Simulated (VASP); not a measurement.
Given:

```yaml
crystal:
  lattice:
    - [1.45589, 0.84056, 6.05846]
    - [-1.45589, 0.84056, 6.05846]
    - [0.00000, -1.68111, 6.05846]
  atoms:
    - { symbol: Co, position: [0.50000, 0.50000, 0.50000] }
    - { symbol: Pd, position: [0.00000, 0.00000, 0.00000] }
    - { symbol: O, position: [0.88753, 0.88753, 0.88753] }
    - { symbol: O, position: [0.11247, 0.11247, 0.11247] }
```

Level of theory: PBE GGA, VASP's PBE PAW potentials (set 64) (plane waves; VASP 6.6.1). Numerical set-up: 400 eV cut-off, 9×9×9 Γ-centred mesh, first-order Methfessel-Paxton smearing of 0.20 eV, potentials Co Pd O.

At this cut-off the stress carries a Pulay error, which pulls relaxed volumes low. The run has a spin-polarised start. Other spin orders were not tried in this run.

**Question.** Predict the cell moment, energy per atom (σ→0), pressure, largest force, band gap (on the k-mesh) with the smallest direct gap where there is one.

**Answer.** 
- band gap (on the k-mesh): none (metal, semimetal or under 0.01 eV)
- cell moment: 0.00 μB
- energy per atom (σ→0): -616.7 kJ/mol of atoms
- pressure: -14.94 GPa
- largest force: 0.00960 Ry/bohr

The structure is a computed database's CoPdO2 entry with its cell stretched on purpose, which is why the pressure is strongly negative; how the compound stands against other phases isn't given here. The cell was not relaxed at this level.
